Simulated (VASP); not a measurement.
Consider the following.

```xyz
8
Lattice="0.0000 2.8652 2.8652 2.8652 0.0000 2.8652 11.5200 11.5200 -0.0590" Properties=species:S:1:pos:R:3 pbc="T T T"
Zn     2.9413     2.9413     5.6545
Zn     5.7471     5.7471     5.7139
Zn     5.6934     5.6934     0.0371
Se     1.4742     1.4742     1.3910
Se     4.2850     4.2850     1.4455
Se     7.0956     7.0956     1.5001
Se    10.1923    10.1923     1.2686
Cd     8.6067     8.6067    -0.0110
```

Calculation: PBEsol GGA, VASP's PBE PAW potentials (set 64) (plane waves; VASP 6.6.1). Run with 400 eV cut-off, 8×8×2 Γ-centred mesh, tetrahedra with Blöchl corrections, potentials Zn Se Cd.

The cores are frozen, which limits the accuracy of field gradients.

Question: Give the principal components of the electric field gradient (V/Å²) and the asymmetry η at each nucleus.

Answer: 
```
atom    Vxx    Vyy    Vzz     η
----  -----  -----  -----  ----
Zn1     0.1    0.0   -0.1     -
Zn2     2.7    2.7   -5.5  0.00
Zn3     2.8    2.8   -5.6  0.00
Se4     9.0    9.0  -18.0  0.00
Se5     8.3    8.3  -16.6  0.00
Se6     1.9    1.9   -3.8  0.00
Se7   -36.0  -36.0   72.0  0.00
Cd8     2.7    2.7   -5.5  0.00
```

The structure was generated: CdZn3Se4 was put into an ordered model structure (R3m), which need not be its known phase. It was relaxed first.
